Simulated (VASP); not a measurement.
Given:

```xyz
1
Lattice="0.0000 1.9830 1.9731 1.9731 0.0000 1.9731 1.9731 1.9830 0.0000" Properties=species:S:1:pos:R:3 pbc="T T T"
Pt     0.0000     0.0000     0.0000
```

These are PBE GGA, VASP's PBE PAW potentials (set 64) (plane waves; VASP) values and carry that method's errors. Settings: 480 eV cut-off, 14×14×14 Γ-centred mesh, first-order Methfessel-Paxton smearing of 0.10 eV, potentials Pt.

Unless said otherwise, spin-orbit coupling is left out, though it shifts the bands of the heavy elements here.

Estimate the energy per atom (σ→0), pressure, band gap (on the k-mesh) with the smallest direct gap where there is one.

The band gap (on the k-mesh) comes out as none (metal, semimetal or under 0.01 eV) and the energy per atom (σ→0) comes out as -588.9 kJ/mol-atom. The pressure is 2.68 GPa.

Total energies compare only between runs with the same potentials, cut-off and functional.

The compound is Pt in the fcc structure. This cell was strained or had an atom moved on purpose.
